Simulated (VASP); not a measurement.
OSZICAR of a VASP run on Cd$_{31}$CuTe$_{31}$:

**OSZICAR**
```
       N       E                     dE             d eps       ncg     rms          rms(c)
DAV:   1    -0.149325485423E+03   -0.14933E+03   -0.13724E-05  1304   0.167E-02    0.609E-03
RMM:   2    -0.149325484962E+03    0.46070E-06   -0.78536E-06   927   0.647E-03    0.336E-03
RMM:   3    -0.149325484779E+03    0.18359E-06   -0.15888E-06   995   0.326E-03    0.133E-03
RMM:   4    -0.149325484754E+03    0.24767E-07   -0.51107E-07   907   0.143E-03
   1 F= -.14932548E+03 E0= -.14932548E+03  d E =-.261996E-08  mag=     1.0000
```

Q: Which electronic solver shows in the log?

A: It is blocked Davidson (ALGO = Normal, or the opening steps of other solvers) and then RMM-DIIS (ALGO = Fast or VeryFast). The INCAR had ALGO = Fast.

Q: How was spin treated?

A: Collinear spin (ISPIN = 2): the summary line carries one mag value, 1.00 μB in the cell.

Q: Can the final energy be trusted as converged?

A: The run converged. It stopped with EDIFF = 1E-6, NELM = 100 (PBE GGA, plane waves, VASP's PBE PAW potentials (set 64)). It is a single point at fixed ions, so this convergence is of the electrons only and doesn't show that the geometry is relaxed. The supercell is sampled at Γ alone, which is coarse: total energies, pressure and levels can be off, energies of defects by several tenths of an eV.

The cell is a supercell with a defect, built from CdTe (zinc blende): Cu_Cd-vac_Te. The total moment is imposed (NUPDOWN), so this need not be the lowest spin state.
